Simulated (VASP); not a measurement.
Output of a VASP run:

**OSZICAR**
```
       N       E                     dE             d eps       ncg     rms          rms(c)
DAV:   1     0.499328923949E+03    0.49933E+03   -0.10793E+04  2624   0.146E+03
DAV:   2     0.808082217504E+02   -0.41852E+03   -0.41434E+03  3864   0.428E+02
DAV:   3    -0.657831739454E+01   -0.87387E+02   -0.86592E+02  4626   0.242E+02
DAV:   4    -0.176237377065E+02   -0.11045E+02   -0.10853E+02  4848   0.841E+01
DAV:   5    -0.193444277146E+02   -0.17207E+01   -0.16739E+01  5176   0.313E+01    0.485E+00
DAV:   6    -0.195908920203E+02   -0.24646E+00   -0.34837E+00  4888   0.130E+01    0.256E+00
DAV:   7    -0.196096415740E+02   -0.18750E-01   -0.17912E+00  5112   0.694E+00    0.183E+00
DAV:   8    -0.195731585675E+02    0.36483E-01   -0.36286E-01  4816   0.373E+00    0.455E-01
DAV:   9    -0.195769638804E+02   -0.38053E-02   -0.58703E-02  4696   0.143E+00    0.168E-01
DAV:  10    -0.195775386200E+02   -0.57474E-03   -0.77889E-03  4896   0.565E-01    0.126E-01
DAV:  11    -0.195777273101E+02   -0.18869E-03   -0.15534E-03  4768   0.255E-01    0.104E-01
DAV:  12    -0.195781856051E+02   -0.45830E-03   -0.13565E-03  4360   0.228E-01    0.478E-02
DAV:  13    -0.195782881264E+02   -0.10252E-03   -0.54397E-04  4824   0.154E-01    0.198E-02
DAV:  14    -0.195782875015E+02    0.62485E-06   -0.13128E-04  4816   0.739E-02    0.108E-02
DAV:  15    -0.195782875863E+02   -0.84747E-07   -0.23007E-05  4000   0.359E-02    0.565E-03
DAV:  16    -0.195782868113E+02    0.77496E-06   -0.46097E-06  3128   0.212E-02
   1 F= -.19578287E+02 E0= -.19552657E+02  d E =-.512594E-01
```

File OUTCAR:
```
------------------------ aborting loop because EDIFF is reached ----------------------------------------
  FORCE on cell =-STRESS in cart. coord.  units (eV):
  Direction    XX          YY          ZZ          XY          YZ          ZX
  --------------------------------------------------------------------------------------
  Total       -0.3802112     -0.6056036     -0.1948982      0.0760566      0.0004742     -0.0072875
  in kB       -4.0699452     -6.4826424     -2.0862742      0.8141432      0.0050760     -0.0780082
  external PRESSURE =      -4.2129539 kB  Pullay stress =       0.0000000 kB
  volume of cell :      149.67
      direct lattice vectors                 reciprocal lattice vectors
     1.885000000 -3.264916000  0.000000000     0.265251989 -0.153143297  0.000000000
     1.885000000  3.264916000  0.000000000     0.265251989  0.153143297  0.000000000
     0.000000000  0.000000000 12.160000000     0.000000000  0.000000000  0.082236842
 POSITION                                       TOTAL-FORCE (eV/Angst)
 -----------------------------------------------------------------------------------
      3.71566     -0.04860      6.10825         0.031055      0.026247     -0.080195
      1.88643      3.25702     12.11276        -0.004912      0.003993      0.120350
      1.88074      1.06269      3.07905         0.006256      0.018507     -0.091738
      1.94217     -1.00619      9.09994        -0.032399     -0.048747      0.051583
 -----------------------------------------------------------------------------------
    total drift:                               -0.000249     -0.000050      0.000573
  FREE ENERGIE OF THE ION-ELECTRON SYSTEM (eV)
  ---------------------------------------------------
  free  energy   TOTEN  =       -19.5782868113 eV

  energy  without entropy=      -19.5270274033  energy(sigma->0) =      -19.55265711
```
(Selected blocks of OUTCAR.)

### POSCAR
```
La
1
    1.8850000000    -3.2649160000     0.0000000000
    1.8850000000     3.2649160000     0.0000000000
    0.0000000000     0.0000000000    12.1600000000
La
4
Direct
 -0.0069700000  -0.0218570000   0.5023230000
  0.0015880000  -0.0008290000  -0.0038850000
  0.3361270000   0.6616140000   0.2532110000
  0.6692550000   0.3610720000   0.7483500000
```

Task: Reconstruct the remaining input files.

Result: One answer among several that fit: the input of the run itself, PBE GGA, plane waves, VASP's PBE PAW potentials (set 64).

KPOINTS:
```
K-points
0
G
 7 7 2
```

### INCAR
```
# general
SYSTEM  = La
PREC    = Accurate
ENCUT   = 300
LREAL   = .FALSE.
LASPH   = .TRUE.

# electronic loop
EDIFF   = 1E-6
NELM    = 100
ALGO    = Normal
LMAXMIX = 6

# smearing
ISMEAR  = 0
SIGMA   = 0.136

# functional
GGA     = PE

# ions
ISIF    = 2

# output
LWAVE   = .FALSE.
LCHARG  = .FALSE.
```

POTCAR, in this order: La (PBE.64 set). Program: vasp_std.

At this cut-off the stress carries a Pulay error, which pulls relaxed volumes low.

The structure is a typed La crystal. The cell was not relaxed at this level, atoms are displaced from their ideal sites.
